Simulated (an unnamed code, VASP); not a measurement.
# Ga2O3 (partly crystallised Ga2O3): VASP beside the unnamed code, part 2 of 2

One calculation is typed for both programs; each brings its own data sets. How far apart do they land? The structure shown is the start of the unnamed-code relaxation below; VASP solves that cell, so the two are compared at the walk's first step.

VASP 6.6.1 and the unnamed code.

So far. Step 3 (VASP: single point, PBE, start cell, pair 1): The run ends at a pressure of 2.60 GPa, with forces up to 0.25 eV/Å.

### Step 6. VASP: single point, PBE, start cell, pair 2

Level of this step: PBE; plane waves and PAW (Ga_d, O) (VASP).

The same cell, functional and mesh now go to VASP, with its own data sets.

The input, INCAR:

```
SYSTEM = Ga2O3
PREC = Accurate
ENCUT = 520
EDIFF = 1E-06
NELM = 120
ISMEAR = 0
SIGMA = 0.01
LREAL = Auto
ALGO = Normal
GGA = PE
NBANDS = 512
LORBIT = 11
LWAVE = .FALSE.
LCHARG = .FALSE.
ISIF = 2
LASPH = .TRUE.
GGA_COMPAT = .FALSE.
EFERMI = MIDGAP
NCORE = 2
```

The input, POSCAR:

```
Ga2O3
1.0
    9.7431200000      0.2146800000     -0.2086300000
    0.2223300000     10.5083800000      0.1182300000
   -0.2074500000      0.1161400000     10.8146500000
Ga O
40 60
Direct
    0.7797717674      0.1356792094      0.3859988470
    0.7219304909      0.3266406163      0.5971434710
    0.2438490342      0.6909703887      0.0712164328
    0.4913677773      0.8935678167      0.2941535358
    0.4542006216      0.7488177370      0.5616573033
    0.5037335292      0.6193356591      0.2035821660
    0.2618157798      0.4435498524      0.9540467539
    0.7060127895      0.6144756313      0.6603215078
    0.4693639378      0.7012717355      0.8550634594
    0.2409589799      0.6087740846      0.6702386034
    0.3039997420      0.4197989508      0.2465165896
    0.2118262178      0.1364196153      0.8728774776
    0.9869193699      0.2920875000      0.0608033994
    0.9966732222      0.3297925975      0.7598437819
    0.2598272986      0.1286023263      0.1697792454
    0.9416861367      0.8880260205      0.3041497101
    0.9985571610      0.7823624689      0.5972759420
    0.7438652506      0.5254381575      0.9592145889
    0.7195173318      0.3680638105      0.2047497345
    0.0511345216      0.2783966696      0.3360121092
    0.7292087157      0.1768256347      0.8507190450
    0.5094169039      0.2659419684      0.0483822712
    0.4617906454      0.1199319945      0.6885811212
    0.9884712072      0.5560494333      0.2179805193
    0.2207024934      0.9879679078      0.4578731365
    0.4647682906      0.9667117090      0.9656410779
    0.9935431887      0.0550140551      0.6827755502
    0.4778086477      0.4088762930      0.7748973637
    0.4806955239      0.1537377462      0.4061445441
    0.7357791315      0.0756655506      0.1060838457
[... 64 atom lines left out ...]
    0.5960317681      0.4754325954      0.2868737973
    0.1170239100      0.6815704543      0.2029961787
    0.0942368062      0.9964959186      0.8421858232
    0.5884707709      0.1182458681      0.9608625751
    0.6092410262      0.9971597497      0.4165194212
    0.3626748812      0.0296445570      0.8044143809
```

The input, KPOINTS:

```
Automatic mesh
0
Gamma
1 1 1
0 0 0
```

Potentials, in the order of the species: Ga_d and O (PBE family, release 64).

Command:

```console
$ mpirun -np 8 vasp_gam
```

Numbers of over 12 decimals in the logs are rounded to 6 here.

Output:

```text
[... set-up lines as in an earlier step ...]
 entering main loop
       N       E                     dE             d eps       ncg     rms          rms(c)
DAV:   1     0.260475754388E+05    0.26048E+05   -0.30370E+05  1024   0.363E+03
DAV:   2     0.618883188290E+04   -0.19859E+05   -0.18901E+05  1024   0.106E+03
DAV:   3     0.296202879917E+03   -0.58926E+04   -0.55399E+04  1280   0.394E+02
DAV:   4    -0.589678172599E+03   -0.88588E+03   -0.86208E+03  1192   0.157E+02
[...]
DAV:  20    -0.583685285598E+03   -0.46201E-06   -0.15491E-05  1312   0.311E-02    0.402E-03
DAV:  21    -0.583685287923E+03   -0.23258E-05   -0.29759E-05  1072   0.236E-02    0.356E-03
DAV:  22    -0.583685287882E+03    0.41910E-07   -0.28877E-06   776   0.910E-03
   1 F= -.58368529E+03 E0= -.58368529E+03  d E =0.000000E+00
```

From OUTCAR (step 6):

```text
  FREE ENERGIE OF THE ION-ELECTRON SYSTEM (eV)
  ---------------------------------------------------
  free  energy   TOTEN  =      -583.6852878815 eV

  energy  without entropy=     -583.6852878815  energy(sigma->0) =     -583.68528788
```

The run ends at a pressure of 0.83 GPa, with forces up to 0.33 eV/Å.

### Step 7. Side by side

Forces on 9 of the 100 atoms, those with the largest forces and the largest differences (eV/Å; atoms numbered as in POSCAR):

| atom | unnamed code x, y, z | VASP x, y, z |
| --- | --- | --- |
| Ga2 | 0.200, -0.127, -0.038 | 0.216, -0.156, -0.039 |
| Ga13 | -0.239, -0.041, -0.181 | -0.250, -0.020, -0.177 |
| Ga16 | 0.073, -0.338, 0.087 | 0.103, -0.309, 0.064 |
| Ga24 | 0.011, 0.248, -0.122 | 0.001, 0.285, -0.137 |
| Ga34 | -0.129, 0.011, 0.229 | -0.130, 0.006, 0.210 |
| Ga35 | 0.001, -0.146, -0.169 | 0.013, -0.169, -0.181 |
| Ga37 | 0.033, 0.322, 0.066 | -0.003, 0.286, 0.099 |
| O55 | 0.026, 0.071, 0.076 | -0.001, 0.044, 0.135 |
| O97 | 0.040, 0.190, 0.089 | -0.007, 0.176, 0.128 |

The forces differ by 18 meV/Å r.m.s., which is 21.1 % of the r.m.s. force of 0.085 eV/Å (both taken over all components).

### Step 8. The unnamed code: relaxation, PBE

The two programs are compared at the cell with which this relaxation starts, whose forces are those of its first step. The cell compared in this pair holds 1073.06 Å³, against 1106.14 Å³ for the pair before.

The structure compared here is the start of the unnamed-code relaxation; VASP solves that cell, so the two are compared at the walk's first step.

The input, input.yaml:

```yaml
crystal:
  lattice:
    - [9.64354, 0.11608, -0.20652]
    - [0.11608, 10.40107, 0.11704]
    - [-0.20652, 0.11704, 10.7054]
  atoms:
    - { symbol: Ga, position: [0.77977, 0.13568, 0.386] }
    - { symbol: Ga, position: [0.72193, 0.32664, 0.59714] }
    - { symbol: Ga, position: [0.24385, 0.69097, 0.07122] }
    - { symbol: Ga, position: [0.49137, 0.89357, 0.29415] }
    - { symbol: Ga, position: [0.4542, 0.74882, 0.56166] }
    - { symbol: Ga, position: [0.50373, 0.61934, 0.20358] }
    - { symbol: Ga, position: [0.26182, 0.44355, 0.95405] }
    - { symbol: Ga, position: [0.70601, 0.61448, 0.66032] }
    - { symbol: Ga, position: [0.46936, 0.70127, 0.85506] }
    - { symbol: Ga, position: [0.24096, 0.60877, 0.67024] }
    - { symbol: Ga, position: [0.304, 0.4198, 0.24652] }
    - { symbol: Ga, position: [0.21183, 0.13642, 0.87288] }
    - { symbol: Ga, position: [0.98692, 0.29209, 0.0608] }
    - { symbol: Ga, position: [0.99667, 0.32979, 0.75984] }
    - { symbol: Ga, position: [0.25983, 0.1286, 0.16978] }
    - { symbol: Ga, position: [0.94169, 0.88803, 0.30415] }
    - { symbol: Ga, position: [0.99856, 0.78236, 0.59728] }
    - { symbol: Ga, position: [0.74386, 0.52544, 0.95921] }
    - { symbol: Ga, position: [0.71952, 0.36806, 0.20475] }
    - { symbol: Ga, position: [0.05113, 0.2784, 0.33601] }
    - { symbol: Ga, position: [0.72921, 0.17683, 0.85072] }
    - { symbol: Ga, position: [0.50942, 0.26594, 0.04838] }
    - { symbol: Ga, position: [0.46179, 0.11993, 0.68858] }
    - { symbol: Ga, position: [0.98847, 0.55605, 0.21798] }
    - { symbol: Ga, position: [0.2207, 0.98797, 0.45787] }
    - { symbol: Ga, position: [0.46477, 0.96671, 0.96564] }
    - { symbol: Ga, position: [0.99354, 0.05501, 0.68278] }
    - { symbol: Ga, position: [0.47781, 0.40888, 0.7749] }
    - { symbol: Ga, position: [0.4807, 0.15374, 0.40614] }
    - { symbol: Ga, position: [0.73578, 0.07567, 0.10608] }
[... 64 atom lines left out ...]
    - { symbol: O, position: [0.59603, 0.47543, 0.28687] }
    - { symbol: O, position: [0.11702, 0.68157, 0.203] }
    - { symbol: O, position: [0.09424, 0.9965, 0.84219] }
    - { symbol: O, position: [0.58847, 0.11825, 0.96086] }
    - { symbol: O, position: [0.60924, 0.99716, 0.41652] }
    - { symbol: O, position: [0.36267, 0.02964, 0.80441] }
kpoints:
  mp_grid: { grid: [1, 1, 1] }
hamiltonian:
  xc: pbe
  pseudopotentials: { kind: paw, paw: { folder: soft_1 } }
scf:
  occupations: { method: fixed }
output:
  forces: true
  eigenvalues: true
  stress: true
relax:
  f_tol: 0.05
  max_steps: 70
```

Command:

```console
$ dft run input.yaml --threads 4 --pin off --max-ram 8192MiB --backend cpu --events-out ev --progress --plain --runs-dir out
```

Output:

```text
[...]
Crystal: 100 atoms, lattice volume = 1073.060 Å³
Basis set: ecut = 420 eV, 20959 PW (Γ), exchange–correlation on 144×144×144 points (8 copies of the dense FFT grid, shifted against one another)
Bands: 540, of which v1, the nominal top of the filled ones, is band 440 counted from 1 (439 counted from 0)
Symmetry: 1 space group operations
[...]
k-points: 1
[...]
- { symbol: O, position: [0.902005, 0.551706, 0.376302] }
    - { symbol: O, position: [0.639837, 0.777794, 0.604972] }
    - { symbol: O, position: [0.869151, 0.067682, 0.531364] }
    - { symbol: O, position: [0.342388, 0.282556, 0.144974] }
    - { symbol: O, position: [0.354458, 0.545939, 0.829552] }
    - { symbol: O, position: [0.137454, 0.152418, 0.438378] }
    - { symbol: O, position: [0.367078, 0.772077, 0.711374] }
[...]
- { symbol: O, position: [0.097707, 1.000770, 0.843937] }
    - { symbol: O, position: [0.588612, 0.116709, 0.961368] }
    - { symbol: O, position: [0.612675, 0.996355, 0.415269] }
    - { symbol: O, position: [0.366856, 0.029547, 0.802736] }
```

It took 2.4 min on 4 threads of Arm Neoverse V1, shared host; peak memory 1.8 GiB.

### Step 9. VASP: single point, PBE, start cell, pair 3

The same cell, functional and mesh now go to VASP, with its own data sets.

INCAR is that of step 6.

The input, POSCAR:

```
Ga2O3
1.0
    9.6435400000      0.1160800000     -0.2065200000
    0.1160800000     10.4010700000      0.1170400000
   -0.2065200000      0.1170400000     10.7054000000
Ga O
40 60
Direct
    0.7797724285      0.1356790077      0.3859976022
    0.7219346580      0.3266402501      0.5971438686
    0.2438524849      0.6909728965      0.0712247041
    0.4913674525      0.8935748680      0.2941499807
    0.4541973357      0.7488210811      0.5616566232
    0.5037311062      0.6193400754      0.2035835173
    0.2618170401      0.4435453836      0.9540472942
    0.7060104732      0.6144812493      0.6603196889
    0.4693591457      0.7012682934      0.8550596530
    0.2409646431      0.6087723331      0.6702424294
    0.3040045630      0.4197990155      0.2465157533
    0.2118340585      0.1364233640      0.8728754628
    0.9869251118      0.2920873721      0.0608042547
    0.9966714400      0.3297905156      0.7598439950
    0.2598253396      0.1285990701      0.1697842111
    0.9416905122      0.8880327603      0.3041495479
    0.9985580565      0.7823600229      0.5972831275
    0.7438557163      0.5254447216      0.9592096542
    0.7195241970      0.3680596155      0.2047488594
    0.0511301290      0.2783981556      0.3360057237
    0.7292098882      0.1768265205      0.8507202580
    0.5094207842      0.2659442310      0.0483755364
    0.4617893611      0.1199303536      0.6885807247
    0.9884721294      0.5560529660      0.2179796014
    0.2207046972      0.9879744937      0.4578668148
    0.4647678857      0.9667112599      0.9656379003
    0.9935379019      0.0550094745      0.6827813196
    0.4778090042      0.4088753896      0.7749007361
    0.4806979195      0.1537405366      0.4061389525
    0.7357799055      0.0756725431      0.1060769847
[... 64 atom lines left out ...]
    0.5960318284      0.4754258421      0.2868691177
    0.1170220607      0.6815699689      0.2030000231
    0.0942448686      0.9965023467      0.8421855153
    0.5884675423      0.1182504913      0.9608599659
    0.6092440535      0.9971598544      0.4165200266
    0.3626662503      0.0296367175      0.8044098448
```

KPOINTS is that of step 6.

Command:

```console
$ mpirun -np 8 vasp_gam
```

Output:

```text
[... set-up lines as in an earlier step ...]
 entering main loop
       N       E                     dE             d eps       ncg     rms          rms(c)
DAV:   1     0.263624570825E+05    0.26362E+05   -0.30170E+05  1024   0.366E+03
DAV:   2     0.620485768513E+04   -0.20158E+05   -0.19206E+05  1024   0.106E+03
DAV:   3     0.297954674043E+03   -0.59069E+04   -0.55587E+04  1272   0.395E+02
DAV:   4    -0.588487366909E+03   -0.88644E+03   -0.86187E+03  1192   0.158E+02
[...]
DAV:  20    -0.583044188461E+03    0.21056E-05   -0.23067E-05  1520   0.534E-02    0.659E-03
DAV:  21    -0.583044189576E+03   -0.11145E-05   -0.26382E-05  1112   0.156E-02    0.394E-03
DAV:  22    -0.583044189317E+03    0.25923E-06   -0.18685E-06   664   0.896E-03
   1 F= -.58304419E+03 E0= -.58304419E+03  d E =0.000000E+00
```

OUTCAR, selected parts (step 9):

```text
  Total       45.3446325     43.5951631     41.0246792     -0.9934708      0.7258031      0.9521022
  in kB       67.7037342     65.0916145     61.2536441     -1.4833439      1.0836912      1.4215768
  external PRESSURE =      64.6829976 kB  Pullay stress =       0.0000000 kB

 POSITION                                       TOTAL-FORCE (eV/Angst)
 -----------------------------------------------------------------------------------
      7.45580      1.54690      3.98710        -0.046041     -0.039066     -0.081470
      6.87660      3.55110      6.28180         0.000640     -0.166150      0.045676
      2.41710      7.22350      0.79300        -0.106266      0.235587     -0.097709
      4.78150      9.38560      3.15210        -0.010919      0.026965      0.023942
      4.35100      7.90700      6.00660         0.061725      0.052258     -0.135706
[...]
8.68970      5.90400      3.89160        -0.010187     -0.195986      0.073504
      6.09100      8.23060      6.41900         0.178501      0.184156      0.021407
      8.23310      0.84820      5.52760         0.259261      0.110424      0.014773
      3.38580      3.00360      1.51500         0.007279      0.051780     -0.042807
      3.30010      5.82270      8.80250        -0.083315      0.089085      0.070423
      1.25620      1.64710      4.67620        -0.146399     -0.117244     -0.048078
      3.44020      8.17520      7.59980        -0.006160      0.151278     -0.027788
      3.63670      3.43940      9.65650        -0.073240     -0.284231     -0.103217
[...]
-----------------------------------------------------------------------------------
    total drift:                               -0.005182      0.009621     -0.042571

  FREE ENERGIE OF THE ION-ELECTRON SYSTEM (eV)
  ---------------------------------------------------
  free  energy   TOTEN  =      -583.0441893167 eV

  energy  without entropy=     -583.0441893167  energy(sigma->0) =     -583.04418932

[... 3 further parts left out ...]
[key lines of the parts left out:]
E-fermi :   4.7866
```

The run ends at a pressure of 6.47 GPa, with forces up to 0.43 eV/Å.

### Step 10. Comparison

Forces on 7 of the 100 atoms, those with the largest forces and the largest differences (eV/Å; atoms numbered as in POSCAR):

| atom | unnamed code x, y, z | VASP x, y, z |
| --- | --- | --- |
| Ga37 | -0.124, -0.148, 0.152 | -0.160, -0.185, 0.188 |
| O44 | 0.223, 0.096, 0.019 | 0.259, 0.110, 0.015 |
| O49 | -0.058, -0.233, -0.091 | -0.073, -0.284, -0.103 |
| O55 | -0.138, -0.108, 0.232 | -0.165, -0.141, 0.290 |
| O60 | 0.263, 0.201, 0.016 | 0.304, 0.234, 0.017 |
| O79 | 0.116, -0.134, -0.146 | 0.134, -0.165, -0.179 |
| O97 | -0.276, -0.066, 0.239 | -0.323, -0.079, 0.277 |

The forces differ by 18 meV/Å r.m.s., which is 16.9 % of the r.m.s. force of 0.107 eV/Å (both taken over all components).

### Step 11. Summary of results

```
r.m.s. force difference (single point, PBE, start cell, pair 1) : 18 meV/Å
r.m.s. force difference (single point, PBE, start cell, pair 2) : 18 meV/Å
r.m.s. force difference (single point, PBE, start cell, pair 3) : 18 meV/Å
```

The r.m.s. force difference is 18 meV/Å (single point, PBE, start cell, pair 3), beyond the 12 meV/Å picked in this series as the mark of a large difference. What causes the difference of the single point, PBE, start cell, pair 1 pair stays open here. What causes the difference of the single point, PBE, start cell, pair 2 pair stays open here. What causes the difference of the single point, PBE, start cell, pair 3 pair stays open here. 5 further pairs of this series are not shown here. How closely two codes agree says nothing of how well the functional describes the real material.

[Lines on the potential files, build, host, timing and source positions are cut from VASP's logs without a mark.]

[Logs are printed without paths, hosts, clocks, repeated set-up lines and the standing remarks that a program may print on its own settings, such as how far it seeks lower states.]

[Hosts, paths, dates, database ids (printed as entryN), source tags and the programs' standing remarks are cut or masked in the printed files.]

[VASP runs that did not converge can be left out without a line of their own.]
